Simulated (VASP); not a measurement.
# SbRh (rocksalt type) (Fm-3m) in VASP: notebook

The runs below take SbRh (rocksalt type) through single point, with PBE.

Everything below comes from runs of VASP 6.6.1. Logs are shortened: lines on timing, memory, paths and dates and some standing lists are left out, and cuts for length are marked.

### Step 1. The cell of the first run

Symmetry: Fm-3m, No. 225, cubic system. The conventional cell has a = 5.117 Å, b = 5.117 Å, c = 5.117 Å, α = 90.00°, β = 90.00°, γ = 90.00°. Rh (site symmetry m-3m) has 6 Sb at 2.56 Å within 3.4 Å. Sb (site symmetry m-3m) has 6 Rh at 2.56 Å within 3.4 Å.

### Step 2. Single point, PBE (16.74 Å³/atom)

File INCAR:

```
SYSTEM = SbRh
PREC = Accurate ; ENCUT = 500
EDIFF = 1E-6 ; ISMEAR = -1
SIGMA = 0.05 ; LREAL = .False.
LASPH = .True. ; NELM = 120
ALGO = Normal ; ISIF = 2
LWAVE = .False. ; LCHARG = .False.
GGA = PE ; NBANDS = 17
GGA_COMPAT = .False.
```

File KPOINTS:

```
regular mesh
0
Gamma
  14 14 14
  0 0 0
```

File POSCAR:

```
SbRh
1.0
    0.0000000000      2.5582678773      2.5582678773
    2.5582678773      0.0000000000      2.5582678773
    2.5582678773      2.5582678773      0.0000000000
Rh Sb
1 1
Direct
    0.0000000000      0.0000000000      0.0000000000
    0.5000000000      0.5000000000      0.5000000000
```

Potentials or basis: VASP PAW PBE potentials, release 64 (Rh_pv, Sb).

On the command line:

```
$ cat potpaw_PBE.64/Rh_pv/POTCAR potpaw_PBE.64/Sb/POTCAR > POTCAR
$ mpirun -np 1 vasp_std > vasp.out
```

OUTCAR:

```text
SYSTEM = SbRh
   PREC = Accurate
   ENCUT = 500
   EDIFF = 1E-6
   ISMEAR = -1
   LREAL = .False.
   LASPH = .True.
   NELM = 120
   ISIF = 2
   GGA = PE

 ion  position               nearest neighbor table
   1  0.000  0.000  0.000-   2 2.56   2 2.56   2 2.56   2 2.56   2 2.56   2 2.56
   2  0.500  0.500  0.500-   1 2.56   1 2.56   1 2.56   1 2.56   1 2.56   1 2.56

  LATTYP: Found a face centered cubic cell.
 ALAT       =     5.1165357546

  Lattice vectors:

 A1 = (   0.0000000000,   2.5582678773,   2.5582678773)
 A2 = (   2.5582678773,   0.0000000000,   2.5582678773)
 A3 = (   2.5582678773,   2.5582678773,   0.0000000000)

Analysis of symmetry for initial positions (statically):
=====================================================================
 Subroutine PRICEL returns:
 Original cell was already a primitive cell.

 Routine SETGRP: Setting up the symmetry group for a
 face centered cubic supercell.

 Subroutine GETGRP returns: Found 48 space group operations
 (whereof 48 operations were pure point group operations)
 out of a pool of 48 trial point group operations.

The static configuration has the point symmetry O_h .

Analysis of symmetry for dynamics (positions and initial velocities):
=====================================================================
 Subroutine PRICEL returns:
 Original cell was already a primitive cell.

 Routine SETGRP: Setting up the symmetry group for a
 face centered cubic supercell.

 Subroutine GETGRP returns: Found 48 space group operations
 (whereof 48 operations were pure point group operations)
 out of a pool of 48 trial point group operations.

The dynamic configuration has the point symmetry O_h .

 Subroutine INISYM returns: Found 48 space group operations
 (whereof 48 operations are pure point group operations),
 and found     1 'primitive' translations

----------------------------------------------------------------------------------------

                                     Primitive cell

  volume of cell :      33.4864

  direct lattice vectors                    reciprocal lattice vectors
     0.000000000  2.558267877  2.558267877    -0.195444740  0.195444740  0.195444740
     2.558267877  0.000000000  2.558267877     0.195444740 -0.195444740  0.195444740
     2.558267877  2.558267877  0.000000000     0.195444740  0.195444740 -0.195444740

  length of vectors
     3.617937128  3.617937128  3.617937128     0.338520220  0.338520220  0.338520220

  position of ions in fractional coordinates (direct lattice)
     0.000000000  0.000000000  0.000000000
     0.500000000  0.500000000  0.500000000

  ion indices of the primitive-cell ions
   primitive index   ion index
                 1           1
                 2           2

----------------------------------------------------------------------------------------

 KPOINTS: regular mesh

Automatic generation of k-mesh.
 Grid dimensions read from file:
 generate k-points for:   14   14   14

 Generating k-lattice:

  Cartesian coordinates                     Fractional coordinates (reciprocal lattice)
    -0.013960339  0.013960339  0.013960339     0.071428571  0.000000000  0.000000000
     0.013960339 -0.013960339  0.013960339     0.000000000  0.071428571  0.000000000
     0.013960339  0.013960339 -0.013960339     0.000000000  0.000000000  0.071428571

  Length of vectors
     0.024180016  0.024180016  0.024180016

  Shift w.r.t. Gamma in fractional coordinates (k-lattice)
     0.000000000  0.000000000  0.000000000

 Subroutine IBZKPT returns following result:
 ===========================================

 Found    104 irreducible k-points:

 Following reciprocal coordinates:
            Coordinates               Weight
  0.000000  0.000000  0.000000      1.000000
  0.071429  0.000000  0.000000      8.000000
  0.142857  0.000000  0.000000      8.000000
  0.214286  0.000000  0.000000      8.000000
  0.285714  0.000000  0.000000      8.000000
  0.357143  0.000000  0.000000      8.000000
[... 16 lines left out ...]
  0.214286  0.142857  0.000000     24.000000
  0.285714  0.142857  0.000000     24.000000
 [... further k-points ...]
   k-points           NKPTS =    104   k-points in BZ     NKDIM =    104   number of bands    NBANDS=     17
   number of dos      NEDOS =    301   number of ions     NIONS =      2
   total plane-waves  NPLWV =  21952
   dimension x,y,z NGX =    28 NGY =   28 NGZ =   28
   dimension x,y,z NGXF=    56 NGYF=   56 NGZF=   56
   ions per type =               1   1
   NGX,Y,Z   is equivalent  to a cutoff of  12.87, 12.87, 12.87 a.u.
   NGXF,Y,Z  is equivalent  to a cutoff of  25.73, 25.73, 25.73 a.u.
 SYSTEM =  SbRh
   PREC   = accura    normal or accurate (medium, high low for compatibility)
   ISTART =      0    job   : 0-new  1-cont  2-samecut
   ICHARG =      2    charge: 1-file 2-atom 10-const
   ISPIN  =      1    spin polarized calculation?
   LNONCOLLINEAR =      F non collinear calculations
   LSORBIT =      F    spin-orbit coupling
   LASPH  =      T    aspherical Exc in radial PAW
   ENCUT  =  500.0 eV  36.75 Ry    6.06 a.u.   6.60  6.60  6.60*2*pi/ulx,y,z
   NELM   =    120;   NELMIN=  2; NELMDL= -5     # of ELM steps
   EDIFF  = 0.1E-05   stopping-criterion for ELM
   LREAL  =      F    real-space projection
[... 7 lines left out ...]
   TEBEG  =    0.0;   TEEND  =   0.0 temperature during run
   PSTRESS=    0.0 pullay stress
   NELECT =      20.0000    total number of electrons
   NUPDOWN=      -1.0000    fix difference up-down
   EMIN   =  10.00;   EMAX   =-10.00  energy-range for DOS
   EFERMI =   0.00;   METHOD = LEGACY
   ISMEAR =    -1;   SIGMA  =   0.05  broadening in eV -4-tet -1-fermi 0-gaus
   EFERMI_NEDOS =   21; number of points for ismear=-14 and -15
   IALGO  =     38    algorithm
   IMIX   =      4    mixing-type and parameters
     AMIX     =   0.40;   BMIX     =  1.00
     AMIX_MAG =   1.60;   BMIX_MAG =  1.00
  volume/ion in A,a.u.               =      16.74       112.99
  Fermi-wavevector in a.u.,A,eV,Ry     =   1.378676  2.605319 25.861232  1.900747
  Thomas-Fermi vector in A             =   2.503715
   LORBIT       =      0    0 simple, 1 ext, 2 COOP (PROOUT), +10 PAW based schemes
   GGA     = PE    functional components
   LHFCALC =     F    Hartree Fock is set to
   AEXX    =    0.0000 exact exchange contribution
   IVDW    =     0    specifies the selected vdW correction
   LEPSILON=     F    determine dielectric tensor
   LRPA    =     F    only Hartree local field effects (RPA)
 non-spin polarized calculation
  energy-cutoff  :      500.00
  volume of cell :       33.49
 maximum number of plane-waves:       881
   NGX = 13   NGY = 13   NGZ = 13

 number of electron      20.0000002 magnetization

 Free energy of the ion-electron system (eV)
  ---------------------------------------------------
  ext. energy  EPLUGINS =         0.00000000
  ---------------------------------------------------
  free energy    TOTEN  =       -11.05175283 eV

  energy without entropy =      -11.04222286  energy(sigma->0) =      -11.04698784

 E-fermi :  12.4825     XC(G=0): -12.4834

 val. band max:       12.4737705507   @ k =  -0.4286   0.5000   0.0714
 cond. band min:      12.5040672563   @ k =   0.4286   0.3571   0.0714
 fundamental gap:      0.0302967056
 Fermi energy:        12.4825223439

 k-point     1 :       0.0000    0.0000    0.0000
  band No.  band energies     occupation
      1     -33.9761      2.00000
      2     -33.9761      2.00000
      3     -33.9761      2.00000
      4      -0.9016      2.00000
      5       9.2570      2.00000
      6       9.2570      2.00000
[... 9 lines left out ...]
     16      23.9442      0.00000
     17      23.9442      0.00000

 k-point     2 :       0.0714    0.0000    0.0000
  band No.  band energies     occupation
      1     -33.9778      2.00000
      2     -33.9760      2.00000
      3     -33.9760      2.00000
      4      -0.8077      2.00000
      5       9.1506      2.00000
      6       9.2422      2.00000
[... 9 lines left out ...]
     16      23.7505      0.00000
     17      23.7505      0.00000

 k-point     3 :       0.1429    0.0000    0.0000
  band No.  band energies     occupation
      1     -33.9827      2.00000
      2     -33.9756      2.00000
      3     -33.9756      2.00000
      4      -0.5290      2.00000
      5       8.8140      2.00000
      6       8.9453      2.00000
[... 9 lines left out ...]
     16      23.0876      0.00000
     17      24.2215      0.00000

 k-point     4 :       0.2143    0.0000    0.0000
  band No.  band energies     occupation
      1     -33.9897      2.00000
      2     -33.9750      2.00000
      3     -33.9750      2.00000
      4      -0.0746      2.00000
      5       8.2086      2.00000
      6       8.5004      2.00000
[... 9 lines left out ...]
     16      22.6491      0.00000
     17      25.1593      0.00000

 k-point     5 :       0.2857    0.0000    0.0000
  band No.  band energies     occupation
      1     -33.9974      2.00000
      2     -33.9743      2.00000
      3     -33.9743      2.00000
      4       0.5368      2.00000
      5       7.3400      2.00000
      6       8.0780      2.00000
[... 9 lines left out ...]
     16      23.2378      0.00000
     17      25.4997      0.00000

 k-point     6 :       0.3571    0.0000    0.0000
  band No.  band energies     occupation
      1     -34.0044      2.00000
      2     -33.9738      2.00000
      3     -33.9737      2.00000
      4       1.2662      2.00000
      5       6.3210      2.00000
      6       7.7445      2.00000
[... 9 lines left out ...]
     16      23.7980      0.00000
     17      25.9691      0.00000

 k-point     7 :       0.4286    0.0000    0.0000
  band No.  band energies     occupation
      1     -34.0092      2.00000
      2     -33.9733      2.00000
      3     -33.9733      2.00000
      4       2.0083      2.00000
      5       5.3606      2.00000
      6       7.5335      2.00000
[... 9 lines left out ...]
     16      24.1342      0.00000
     17      26.4512      0.00000

 k-point     8 :       0.5000    0.0000    0.0000
  band No.  band energies     occupation
      1     -34.0109      2.00000
      2     -33.9732      2.00000
      3     -33.9732      2.00000
      4       2.4023      2.00000
      5       4.8867      2.00000
      6       7.4615      2.00000
[... 9 lines left out ...]
     16      24.2392      0.00000
     17      26.6808      0.00000
[... 203 lines left out ...]
      1     -33.9921      2.00000
      2     -33.9777      2.00000
      3     -33.9733      2.00000
      4       0.1853      2.00000
      5       7.8576      2.00000
      6       8.2252      2.00000
[... 9 lines left out ...]
     16      23.7840      0.00000
     17      24.4793      0.00000

 k-point    20 :      -0.1429    0.0714    0.0000
  band No.  band energies     occupation
      1     -33.9849      2.00000
      2     -33.9779      2.00000
      3     -33.9741      2.00000
      4      -0.3177      2.00000
      5       8.5665      2.00000
      6       8.6525      2.00000
[... 9 lines left out ...]
     16      23.6904      0.00000
     17      24.1562      0.00000

 k-point    21 :      -0.0714    0.0714    0.0000
  band No.  band energies     occupation
      1     -33.9798      2.00000
      2     -33.9773      2.00000
      3     -33.9750      2.00000
      4      -0.6529      2.00000
      5       9.0292      2.00000
      6       9.0455      2.00000
[... 9 lines left out ...]
     16      23.7575      0.00000
     17      23.9342      0.00000

 k-point    22 :       0.1429    0.1429    0.0000
  band No.  band energies     occupation
      1     -33.9794      2.00000
      2     -33.9784      2.00000
      3     -33.9784      2.00000
      4      -0.4163      2.00000
      5       8.3821      2.00000
      6       9.0121      2.00000
[... 9 lines left out ...]
     16      23.2145      0.00000
     17      23.9597      0.00000

 k-point    23 :       0.2143    0.1429    0.0000
  band No.  band energies     occupation
      1     -33.9847      2.00000
      2     -33.9792      2.00000
      3     -33.9774      2.00000
      4      -0.0978      2.00000
      5       7.9087      2.00000
      6       8.7576      2.00000
[... 9 lines left out ...]
     16      23.1027      0.00000
     17      25.2403      0.00000

 k-point    24 :       0.2857    0.1429    0.0000
  band No.  band energies     occupation
      1     -33.9917      2.00000
      2     -33.9793      2.00000
      3     -33.9766      2.00000
      4       0.3786      2.00000
      5       7.3943      2.00000
      6       8.3456      2.00000
[... 9 lines left out ...]
     16      22.9033      0.00000
     17      25.4630      0.00000

 [... further k-points ...]

------------------------ aborting loop because EDIFF is reached ----------------------------------------

  FORCE on cell =-STRESS in cart. coord.  units (eV):
  Direction    XX          YY          ZZ          XY          YZ          ZX
  --------------------------------------------------------------------------------------
  -------------------------------------------------------------------------------------
  Total        6.8988106      6.8988106      6.8988106      0.0000000     -0.0000000      0.0000000
  in kB      330.0781333    330.0781333    330.0781333      0.0000000     -0.0000000      0.0000000
  external PRESSURE =     330.0781333 kB  Pullay stress =       0.0000000 kB

 VOLUME and BASIS-vectors are now :
 -----------------------------------------------------------------------------
  energy-cutoff  :      500.00
  volume of cell :       33.49
      direct lattice vectors                 reciprocal lattice vectors
     0.000000000  2.558267877  2.558267877    -0.195444740  0.195444740  0.195444740
     2.558267877  0.000000000  2.558267877     0.195444740 -0.195444740  0.195444740
     2.558267877  2.558267877  0.000000000     0.195444740  0.195444740 -0.195444740

 POSITION                                       TOTAL-FORCE (eV/Angst)
 -----------------------------------------------------------------------------------
      0.00000      0.00000      0.00000         0.000000     -0.000000      0.000000
      2.55827      2.55827      2.55827        -0.000000      0.000000     -0.000000
 -----------------------------------------------------------------------------------
    total drift:                               -0.000000     -0.000000      0.000000

  FREE ENERGIE OF THE ION-ELECTRON SYSTEM (eV)
  ---------------------------------------------------
  free  energy   TOTEN  =       -11.0517528269 eV

  energy  without entropy=      -11.0422228593  energy(sigma->0) =      -11.04698784
```

It took 40 s on 1 thread of Intel Xeon (Emerald Rapids), shared host; peak memory 0.2 GiB.

Results:

- Free energy: -11.0518 eV
- Pressure: 33.0 GPa
- Band gap on the k mesh: zero (bands 10 and 11 overlap by 3.55 eV)

Levels at points of the mesh, in eV from the Fermi level:
| k point | band 6 | band 7 | band 8 | band 9 | band 10 | band 11 | band 12 | band 13 | band 14 | band 15 |
| --- | --- | --- | --- | --- | --- | --- | --- | --- | --- | --- |
| (0.00, 0.00, 0.00) | -3.23 | -3.23 | -2.95 | -2.95 | 2.12 | 2.12 | 2.12 | 7.57 | 9.36 | 11.46 |
| (0.50, 0.00, 0.00) | -5.02 | -5.02 | -2.21 | -2.21 | -1.20 | 4.86 | 6.18 | 6.18 | 6.72 | 6.72 |
| (0.50, 0.50, 0.00) | -4.35 | -2.43 | -1.74 | -1.74 | -1.43 | -1.43 | -0.02 | 3.99 | 7.95 | 14.29 |

Caveat: the cell stands under pressure; spin-orbit coupling is left out, which moves the levels of the heavy elements.

[end of part 1 of 2]

The gap in the log of VASP goes by the Fermi energy; the results here count the filled bands.